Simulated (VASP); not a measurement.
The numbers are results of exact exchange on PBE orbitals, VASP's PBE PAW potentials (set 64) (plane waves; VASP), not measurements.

VASP ran on this input.

INCAR:
```
ENCUT=500   # plane-wave cut-off (eV)
AGGAC=0.0
NELM=1
LWAVE=F
ALDAC=0.0
PRECFOCK=Normal
SIGMA=0.01   # width (eV)
ISYM=3
EDIFF=1E-8   # SCF stop (eV)
AEXX=1.0
LREAL=F
SYSTEM=LiCl
GGA=PE   # PBE
LCHARG=F
LASPH=T   # aspherical one-centre terms
PREC=Normal
LHFCALC=T
ISMEAR=0   # Gaussian
ALGO=Eigenval
```

File POSCAR:
```
LiCl
1
    0.0000000000     2.6038200000     2.6038200000
    2.6038200000     0.0000000000     2.6038200000
    2.6038200000     2.6038200000     0.0000000000
Li Cl
1 1
Direct
  0.0000000000   0.0000000000   0.0000000000
  0.5000000000   0.5000000000   0.5000000000
```

**KPOINTS**
```
Automatic
0
G
4 4 4
```

POTCAR, in this order: Li_sv_GW Cl_GW (PBE.64 set). Program: vasp_std. Read from the step before: WAVECAR.

The run wrote:

File OUTCAR:
```
 ion  position               nearest neighbor table
   1  0.000  0.000  0.000-
   2  0.500  0.500  0.500-
  LATTYP: Found a face centered cubic cell.
 ALAT       =     5.2076400000
 Subroutine PRICEL returns:
 Original cell was already a primitive cell.
 Subroutine GETGRP returns: Found 48 space group operations
The static configuration has the point symmetry O_h .
The dynamic configuration has the point symmetry O_h .
 Subroutine INISYM returns: Found 48 space group operations
 Subroutine IBZKPT returns following result:
 Found      8 irreducible k-points:

 Following reciprocal coordinates:
            Coordinates               Weight
  0.000000  0.000000  0.000000      1.000000
  0.250000  0.000000  0.000000      8.000000
  0.500000  0.000000  0.000000      4.000000
  0.250000  0.250000  0.000000      6.000000
  0.500000  0.250000  0.000000     24.000000
 -0.250000  0.250000  0.000000     12.000000
  0.500000  0.500000  0.000000      3.000000
 -0.250000  0.500000  0.250000      6.000000
 Subroutine IBZKPT_HF returns following result:
   k-points           NKPTS =      8   k-points in BZ     NKDIM =     64   number of bands    NBANDS=      9
   number of dos      NEDOS =    301   number of ions     NIONS =      2
   total plane-waves  NPLWV =   8000
   dimension x,y,z NGX =    20 NGY =   20 NGZ =   20
   dimension x,y,z NGXF=    40 NGYF=   40 NGZF=   40
   ions per type =               1   1
   PREC   = normal    normal or accurate (medium, high low for compatibility)
   ISTART =      1    job   : 0-new  1-cont  2-samecut
   ICHARG =      0    charge: 1-file 2-atom 10-const
   ISPIN  =      1    spin polarized calculation?
   LNONCOLLINEAR =      F non collinear calculations
   LSORBIT =      F    spin-orbit coupling
   INIWAV =      1    electr: 0-lowe 1-rand  2-diag
   ENCUT  =  500.0 eV  36.75 Ry    6.06 a.u.   6.71  6.71  6.71*2*pi/ulx,y,z
   NELM   =      1;   NELMIN=  2; NELMDL=  0     # of ELM steps
...
```

File OSZICAR:
```
       N       E                     dE             d eps       ncg     rms          rms(c)
EIG:   1    -0.146881010863E+02   -0.14688E+02    0.00000E+00     0   0.000E+00
   1 F= -.14688101E+02 E0= -.14688101E+02  d E =-.487565E-25
```

File OUTCAR:
```
------------------------ aborting loop because EDIFF is reached ----------------------------------------
  volume of cell :       35.31
      direct lattice vectors                 reciprocal lattice vectors
     0.000000000  2.603820000  2.603820000    -0.192025562  0.192025562  0.192025562
     2.603820000  0.000000000  2.603820000     0.192025562 -0.192025562  0.192025562
     2.603820000  2.603820000  0.000000000     0.192025562  0.192025562 -0.192025562
  FREE ENERGIE OF THE ION-ELECTRON SYSTEM (eV)
  ---------------------------------------------------
  free  energy   TOTEN  =       -14.6881010863 eV

  energy  without entropy=      -14.6881010863  energy(sigma->0) =      -14.68810109

  exchange ACFDT corr.  =         0.00000000  see jH, gK, PRB 81, 115126
```
(Selected blocks of OUTCAR.)

The energy is the Hartree–Fock energy on fixed PBE orbitals and holds no correlation energy. The mesh is coarse, so its exchange part may not be converged in k-points.

The compound is LiCl in the rock salt structure. This cell is one point of a volume scan, at 1.04 of the reference volume. The k-mesh is coarse (spacing up to 0.52 per Å, 2π included), so the numbers may not be converged in it.
